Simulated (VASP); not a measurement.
Input of a VASP 6.6.1 run:

Contents of INCAR:

```
SYSTEM = NiAg2C2
PREC = Accurate
ENCUT = 520
EDIFF = 1E-6
ISMEAR = 0
SIGMA = 0.2201
LREAL = .FALSE.
LASPH = .TRUE.
NELM = 150
ALGO = Normal
ISIF = 2
LWAVE = .FALSE.
LCHARG = .FALSE.
ISPIN = 2
MAGMOM = 0 0 0 0 0
LORBIT = 11
LMAXMIX = 4
LDIPOL = .TRUE.
IDIPOL = 3
DIPOL = 0.5 0.5 0.499
GGA = PE
NBANDS = 32
```

The input KPOINTS:

```
Automatic mesh
0
Gamma
  4 8 1
  0.5 0 0
```

POSCAR

```
NiAg2C2
1.0
   -8.2583060000      0.0000000000      0.0000000000
   -0.3029960000      2.8769780000      0.0000000000
    0.0000000000      0.0000000000    -18.9506065600
Ni C Ag
1 2 2
Direct
    0.0507300000      0.4234540000      0.4485344500
    0.1376000000      0.9223800000      0.4826881500
    0.8914940000      0.5074970000      0.5345194900
    0.3668510000      0.2761860000      0.5514655400
    0.6725040000      0.0882500000      0.4778761900
```

Potentials or basis: VASP PAW PBE potentials, release 64 (Ni, C, Ag).

Launch:

```bash
$ cat potpaw_PBE.64/Ni/POTCAR potpaw_PBE.64/C/POTCAR potpaw_PBE.64/Ag/POTCAR > POTCAR
$ mpirun -np 1 vasp_std > vasp.out
```

**Question.** Predict the band gap on the k mesh.

**Answer.** None (metal or under the smearing width).

**Question.** Estimate the largest force.

**Answer.** 2.900 eV/Å.

**Question.** Estimate the net moment.

**Answer.** 0.00 μB per cell.

Forces in eV/Å, atoms in the order of the input:
```
Ni   1.686  1.840 -1.477
C   -1.329 -1.645 -0.554
C    0.005 -0.065  2.099
Ag   0.504 -0.013  0.875
Ag  -0.866 -0.117 -0.944
```

Timing: the PBE single point behind this (5 atoms in its input) took 9.2 min of wall time on one MPI rank of Intel Xeon 6975P-C (Granite Rapids). The host was shared with other jobs.
